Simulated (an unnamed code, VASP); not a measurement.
One calculation of Ge3Rh, two programs

```
Ge Rh
1.0
     5.44808    0.00000    0.00000
     0.00000    5.44808    0.00000
     0.00000    0.00000    5.44808
Ge Rh
6 2
Direct
  0.25000 0.00000 0.50000
  0.50000 0.75000 0.00000
  0.75000 0.00000 0.50000
  0.50000 0.25000 0.00000
  0.00000 0.50000 0.75000
  0.00000 0.50000 0.25000
  0.00000 0.00000 0.00000
  0.50000 0.50000 0.50000
```

Change from the starting cell: species swapped into the Zr3Sn type (Pm-3n, No. 223).

Alike in both runs: task relaxation of cell and atoms; functional PBE; k mesh 4 × 4 × 4; occupations gaussian, width 0.1 eV; no spin polarisation.

|  | VASP | unnamed code |
| --- | --- | --- |
| version | VASP 6.6.1 | unnamed code |
| potentials or method | VASP PAW PBE potentials, release 64 (Ge_d, Rh_pv) | scalar-relativistic, plane waves, PAW |
| plane-wave cutoff (eV) | 600 | 420 |
| valence electrons in the cell | 114 | 118 |

The unnamed code gave:

```
gap on the k mesh at the Fermi level, each at its own relaxed structure (eV) : none
relaxed volume (Å³/atom)                                                     : 16.99
relaxed cell length with the largest relative difference (Å)                 : 5.142
energy change over the relaxation (meV/atom)                                 : -143
```

Question: Which values does VASP return?

Answer: gap on the k mesh at the Fermi level, each at its own relaxed structure (eV): none; relaxed volume (Å³/atom): 17.00; relaxed cell length with the largest relative difference (Å): 5.142; energy change over the relaxation (meV/atom): -142.

A gap of «none» marks a metal or a gap that the smearing closes. The two sets of potentials don't hold the same shells in valence.

Caveats: the volume moved by over 15 %.

Cost of the runs:

|  | VASP | unnamed code |
| --- | --- | --- |
| wall time | not given | 35 s |
| run on | 1 core | 1 thread |
| processor | AMD EPYC 9R45 (Zen 5) | AMD EPYC 7R43 (Zen 3) |
| launch command | `mpirun -np 1 vasp_std > vasp.out` | `dft run input.yaml --threads 1 --pin off --max-ram 2048MiB --backend cpu --events-out ev --progress --plain --runs-dir out` |

Each time is that of a single run on a shared host, so it is rough. The unnamed code's time covers its whole relaxation, of 5 steps. The unnamed code was a development build.
